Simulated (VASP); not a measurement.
# Ti2SiNi3 (P6/mmm) in VASP: a series of runs

The runs below take Ti2SiNi3 through single point, with PBE.

Program: VASP 6.6.1. These are calculated values, not measurements. Logs are shortened: lines on timing, memory, paths and dates and some standing lists are left out, and cuts for length are marked.

## 1. The cell of the first run

Symmetry: P6/mmm, No. 191, hexagonal system. Conventional cell: a = 4.779 Å, b = 4.779 Å, c = 4.359 Å, α = 90.00°, β = 90.00°, γ = 120.00°. Within 3.4 Å of Ti (site symmetry -6m2) lie 6 Ni at 2.58 Å and 3 Si at 2.76 Å and 3 Ti at 2.76 Å. Si (site symmetry 6/mmm) has 6 Ti at 2.76 Å and 12 Ni at 3.23 Å within 3.6 Å. Within 3.3 Å of Ni (site symmetry mmm) lie 4 Ni at 2.39 Å and 4 Ti at 2.58 Å and 4 Si at 3.23 Å.

The cell was generated, and may not be a known phase.

## 2. Single point, PBE

Contents of INCAR:

```
PREC     = Accurate       # precision mode
ENCUT    = 600            # plane-wave cutoff, eV
EDIFF    = 1E-6           # SCF threshold, eV
ISMEAR   = 0              # smearing method
SIGMA    = 0.1            # smearing width, eV
LREAL    = False          # projectors in reciprocal space
LASPH    = True           # aspherical terms in the spheres
NELM     = 120            # most SCF steps
ALGO     = Normal         # electronic algorithm
ISIF     = 2              # what is computed and relaxed
LWAVE    = False          # write WAVECAR
LCHARG   = False          # write CHGCAR
GGA      = PE             # functional
NBANDS   = 38             # bands
GGA_COMPAT= False
```

Contents of KPOINTS:

```
regular mesh
0
Gamma
  12 12 10
```

Contents of POSCAR:

```
Ti2SiNi3
1.0
    4.7793538371      0.0000000000      0.0000000000
   -2.3896769185      4.1390418366      0.0000000000
    0.0000000000      0.0000000000      4.3591552814
Ti Si Ni
2 1 3
Direct
    0.3333333333      0.6666666667      0.0000000000
    0.6666666667      0.3333333333      0.0000000000
    0.0000000000      0.0000000000      0.0000000000
    0.5000000000      0.0000000000      0.5000000000
    0.0000000000      0.5000000000      0.5000000000
    0.5000000000      0.5000000000      0.5000000000
```

Potentials or basis: VASP PAW PBE potentials, release 64 (Ti_sv, Si, Ni).

Launch:

```sh
> cat potpaw_PBE.64/Ti_sv/POTCAR potpaw_PBE.64/Si/POTCAR potpaw_PBE.64/Ni/POTCAR > POTCAR
> mpirun -np 1 vasp_std > vasp.out
```

OUTCAR:

```text
PREC = Accurate
   ENCUT = 600
   EDIFF = 1E-6
   ISMEAR = 0
   LREAL = False
   LASPH = True
   NELM = 120
   ISIF = 2
   GGA = PE

 ion  position               nearest neighbor table
   1  0.333  0.667  0.000-   4 2.58   4 2.58   5 2.58   5 2.58   6 2.58   6 2.58   3 2.76   2 2.76
                             2 2.76   3 2.76   3 2.76   2 2.76
   2  0.667  0.333  0.000-   4 2.58   4 2.58   5 2.58   5 2.58   6 2.58   6 2.58   3 2.76   1 2.76
                             1 2.76   3 2.76   3 2.76   1 2.76
   3  0.000  0.000  0.000-   1 2.76   2 2.76   1 2.76   2 2.76   2 2.76   1 2.76
   4  0.500  0.000  0.500-   6 2.39   6 2.39   5 2.39   5 2.39   1 2.58   2 2.58   1 2.58   2 2.58

   5  0.000  0.500  0.500-   6 2.39   6 2.39   4 2.39   4 2.39   1 2.58   2 2.58   1 2.58   2 2.58

   6  0.500  0.500  0.500-   4 2.39   4 2.39   5 2.39   5 2.39   1 2.58   2 2.58   1 2.58   2 2.58

  LATTYP: Found a hexagonal cell.
 ALAT       =     4.7793538371
 C/A-ratio  =     0.9120804674

  Lattice vectors:

 A1 = (   4.7793538371,   0.0000000000,   0.0000000000)
 A2 = (  -2.3896769185,   4.1390418366,   0.0000000000)
 A3 = (   0.0000000000,   0.0000000000,   4.3591552814)

Analysis of symmetry for initial positions (statically):
=====================================================================
 Subroutine PRICEL returns:
 Original cell was already a primitive cell.

 Routine SETGRP: Setting up the symmetry group for a
 hexagonal supercell.

 Subroutine GETGRP returns: Found 24 space group operations
 (whereof 24 operations were pure point group operations)
 out of a pool of 24 trial point group operations.

The static configuration has the point symmetry D_6h.

Analysis of symmetry for dynamics (positions and initial velocities):
=====================================================================
 Subroutine PRICEL returns:
 Original cell was already a primitive cell.

 Routine SETGRP: Setting up the symmetry group for a
 hexagonal supercell.

 Subroutine GETGRP returns: Found 24 space group operations
 (whereof 24 operations were pure point group operations)
 out of a pool of 24 trial point group operations.

The dynamic configuration has the point symmetry D_6h.

 Subroutine INISYM returns: Found 24 space group operations
 (whereof 24 operations are pure point group operations),
 and found     1 'primitive' translations

----------------------------------------------------------------------------------------

                                     Primitive cell

  volume of cell :      86.2326

  direct lattice vectors                    reciprocal lattice vectors
     4.779353837  0.000000000  0.000000000     0.209233305  0.120800905  0.000000000
    -2.389676919  4.139041837  0.000000000     0.000000000  0.241601810  0.000000000
     0.000000000  0.000000000  4.359155281     0.000000000  0.000000000  0.229402243

  length of vectors
     4.779353837  4.779353837  4.359155281     0.241601810  0.241601810  0.229402243

  position of ions in fractional coordinates (direct lattice)
     0.333333333  0.666666667  0.000000000
     0.666666667  0.333333333  0.000000000
     0.000000000  0.000000000  0.000000000
     0.500000000  0.000000000  0.500000000
     0.000000000  0.500000000  0.500000000
     0.500000000  0.500000000  0.500000000

  ion indices of the primitive-cell ions
   primitive index   ion index
                 1           1
                 2           2
                 3           3
                 4           4
                 5           5
                 6           6

----------------------------------------------------------------------------------------

 KPOINTS: regular mesh

Automatic generation of k-mesh.
 Grid dimensions read from file:
 generate k-points for:   12   12   10

 Generating k-lattice:

  Cartesian coordinates                     Fractional coordinates (reciprocal lattice)
     0.017436109  0.010066742  0.000000000     0.083333333  0.000000000  0.000000000
     0.000000000  0.020133484  0.000000000     0.000000000  0.083333333  0.000000000
     0.000000000  0.000000000  0.022940224     0.000000000  0.000000000  0.100000000

  Length of vectors
     0.020133484  0.020133484  0.022940224

  Shift w.r.t. Gamma in fractional coordinates (k-lattice)
     0.000000000  0.000000000  0.000000000

 Subroutine IBZKPT returns following result:
 ===========================================

 Found    114 irreducible k-points:

 Following reciprocal coordinates:
            Coordinates               Weight
  0.000000  0.000000  0.000000      1.000000
  0.083333  0.000000  0.000000      6.000000
  0.166667 -0.000000  0.000000      6.000000
  0.250000  0.000000  0.000000      6.000000
  0.333333  0.000000  0.000000      6.000000
  0.416667  0.000000  0.000000      6.000000
[... 16 lines left out ...]
  0.250000  0.000000  0.100000     12.000000
  0.333333  0.000000  0.100000     12.000000
 [... further k-points ...]
   k-points           NKPTS =    114   k-points in BZ     NKDIM =    114   number of bands    NBANDS=     38
   number of dos      NEDOS =    301   number of ions     NIONS =      6
   total plane-waves  NPLWV =  57600
   dimension x,y,z NGX =    40 NGY =   40 NGZ =   36
   dimension x,y,z NGXF=    80 NGYF=   80 NGZF=   72
   ions per type =               2   1   3
   NGX,Y,Z   is equivalent  to a cutoff of  13.91, 13.91, 13.73 a.u.
   NGXF,Y,Z  is equivalent  to a cutoff of  27.83, 27.83, 27.46 a.u.
 SYSTEM =  unknown system
   PREC   = accura    normal or accurate (medium, high low for compatibility)
   ISTART =      0    job   : 0-new  1-cont  2-samecut
   ICHARG =      2    charge: 1-file 2-atom 10-const
   ISPIN  =      1    spin polarized calculation?
   LNONCOLLINEAR =      F non collinear calculations
   LSORBIT =      F    spin-orbit coupling
   LASPH  =      T    aspherical Exc in radial PAW
   ENCUT  =  600.0 eV  44.10 Ry    6.64 a.u.   9.55  9.55  8.71*2*pi/ulx,y,z
   NELM   =    120;   NELMIN=  2; NELMDL= -5     # of ELM steps
   EDIFF  = 0.1E-05   stopping-criterion for ELM
   LREAL  =      F    real-space projection
   EDIFFG = 0.1E-04   stopping-criterion for IOM
   NSW    =      0    number of steps for IOM
   IBRION =     -1    ionic relax: 0-MD 1-quasi-New 2-CG
   NFREE  =      0    steps in history (QN), initial steepest desc. (CG)
   ISIF   =      2    stress and relaxation
   ISYM   =      2    0-nonsym 1-usesym 2-fastsym
   POTIM  = 0.5000    time-step for ionic-motion
   TEBEG  =    0.0;   TEEND  =   0.0 temperature during run
   PSTRESS=    0.0 pullay stress
   NELECT =      58.0000    total number of electrons
   NUPDOWN=      -1.0000    fix difference up-down
   EMIN   =  10.00;   EMAX   =-10.00  energy-range for DOS
   EFERMI =   0.00;   METHOD = LEGACY
   ISMEAR =     0;   SIGMA  =   0.10  broadening in eV -4-tet -1-fermi 0-gaus
   EFERMI_NEDOS =   21; number of points for ismear=-14 and -15
   IALGO  =     38    algorithm
   IMIX   =      4    mixing-type and parameters
     AMIX     =   0.40;   BMIX     =  1.00
     AMIX_MAG =   1.60;   BMIX_MAG =  1.00
  volume/ion in A,a.u.               =      14.37        96.99
  Fermi-wavevector in a.u.,A,eV,Ry     =   1.434367  2.710561 27.992757  2.057410
  Thomas-Fermi vector in A             =   2.553784
   LORBIT       =      0    0 simple, 1 ext, 2 COOP (PROOUT), +10 PAW based schemes
   GGA     = PE    functional components
   LHFCALC =     F    Hartree Fock is set to
   AEXX    =    0.0000 exact exchange contribution
   IVDW    =     0    specifies the selected vdW correction
   LEPSILON=     F    determine dielectric tensor
   LRPA    =     F    only Hartree local field effects (RPA)
 non-spin polarized calculation
 Gauss-broadening in eV      SIGMA  =   0.10
  energy-cutoff  :      600.00
  volume of cell :       86.23
 maximum number of plane-waves:      2915
 NGX is ok and might be reduce to    40
   NGX = 19   NGY = 19   NGZ = 17

 number of electron      57.9999997 magnetization

 Free energy of the ion-electron system (eV)
  ---------------------------------------------------
  ext. energy  EPLUGINS =         0.00000000
  ---------------------------------------------------
  free energy    TOTEN  =       -37.53267770 eV

  energy without entropy =      -37.48137856  energy(sigma->0) =      -37.50702813

 E-fermi :   8.2063     XC(G=0): -11.7845

 val. band max:        8.2047171752   @ k =   0.1667   0.0833   0.1000
 cond. band min:       8.2064427374   @ k =   0.2500   0.1667   0.2000
 fundamental gap:      0.0017255623
 Fermi energy:         8.2062811741

 k-point     1 :       0.0000    0.0000    0.0000
  band No.  band energies     occupation
      1     -48.5365      2.00000
      2     -48.4243      2.00000
      3     -24.9350      2.00000
      4     -24.9350      2.00000
      5     -24.8499      2.00000
      6     -24.7547      2.00000
[... 30 lines left out ...]
     37      12.5151      0.00000
     38      12.5152      0.00000

 k-point     2 :       0.0833    0.0000    0.0000
  band No.  band energies     occupation
      1     -48.5348      2.00000
      2     -48.4260      2.00000
      3     -24.9375      2.00000
      4     -24.9304      2.00000
      5     -24.8484      2.00000
      6     -24.7562      2.00000
[... 30 lines left out ...]
     37      11.8268      0.00000
     38      11.9446      0.00000

 k-point     3 :       0.1667   -0.0000    0.0000
  band No.  band energies     occupation
      1     -48.5299      2.00000
      2     -48.4309      2.00000
      3     -24.9443      2.00000
      4     -24.9174      2.00000
      5     -24.8443      2.00000
      6     -24.7603      2.00000
[... 30 lines left out ...]
     37      11.2951      0.00000
[... 781 lines left out ...]
 k-point    23 :       0.2500    0.0000    0.1000
  band No.  band energies     occupation
      1     -48.5222      2.00000
      2     -48.4387      2.00000
      3     -24.9529      2.00000
      4     -24.8976      2.00000
      5     -24.8390      2.00000
      6     -24.7668      2.00000
[... 30 lines left out ...]
     37      11.0962      0.00000
     38      11.2254      0.00000

 k-point    24 :       0.3333    0.0000    0.1000
  band No.  band energies     occupation
      1     -48.5128      2.00000
      2     -48.4481      2.00000
      3     -24.9614      2.00000
      4     -24.8751      2.00000
      5     -24.8308      2.00000
      6     -24.7749      2.00000
[... 30 lines left out ...]
     37      11.1770      0.00000
     38      11.6412      0.00000

 [... further k-points ...]

------------------------ aborting loop because EDIFF is reached ----------------------------------------

  FORCE on cell =-STRESS in cart. coord.  units (eV):
  Direction    XX          YY          ZZ          XY          YZ          ZX
  --------------------------------------------------------------------------------------
  -------------------------------------------------------------------------------------
  Total       -0.0947284     -0.0947284     -0.0936431     -0.0000000      0.0000000     -0.0000000
  in kB       -1.7600273     -1.7600273     -1.7398630     -0.0000000      0.0000000     -0.0000000
  external PRESSURE =      -1.7533059 kB  Pullay stress =       0.0000000 kB

 VOLUME and BASIS-vectors are now :
 -----------------------------------------------------------------------------
  energy-cutoff  :      600.00
  volume of cell :       86.23
      direct lattice vectors                 reciprocal lattice vectors
     4.779353837  0.000000000  0.000000000     0.209233305  0.120800905  0.000000000
    -2.389676919  4.139041837  0.000000000     0.000000000  0.241601810  0.000000000
     0.000000000  0.000000000  4.359155281     0.000000000  0.000000000  0.229402243

 POSITION                                       TOTAL-FORCE (eV/Angst)
 -----------------------------------------------------------------------------------
     -0.00000      2.75936      0.00000        -0.000000     -0.000000     -0.000000
      2.38968      1.37968      0.00000        -0.000000      0.000000      0.000000
      0.00000      0.00000      0.00000         0.000000      0.000000     -0.000000
      2.38968      0.00000      2.17958         0.000000      0.000000     -0.000000
     -1.19484      2.06952      2.17958         0.000000      0.000000     -0.000000
      1.19484      2.06952      2.17958         0.000000      0.000000     -0.000000
 -----------------------------------------------------------------------------------
    total drift:                               -0.000000     -0.000000      0.000000

  FREE ENERGIE OF THE ION-ELECTRON SYSTEM (eV)
  ---------------------------------------------------
  free  energy   TOTEN  =       -37.5326776994 eV

  energy  without entropy=      -37.4813785622  energy(sigma->0) =      -37.50702813
```

It took 16 min on 1 thread of Oxide Virtual Turin-like, shared host; peak memory 0.49 GiB.

What came out:

| Quantity | Value |
| --- | --- |
| Free energy | -37.5327 eV |
| Pressure | -0.2 GPa |
| Band gap on the k mesh | zero (bands 29 and 30 overlap by 0.53 eV) |

Spin polarisation is off, so any magnetic state and its effect on volume and gap are missing.

(Continued in part 2 of 2.)
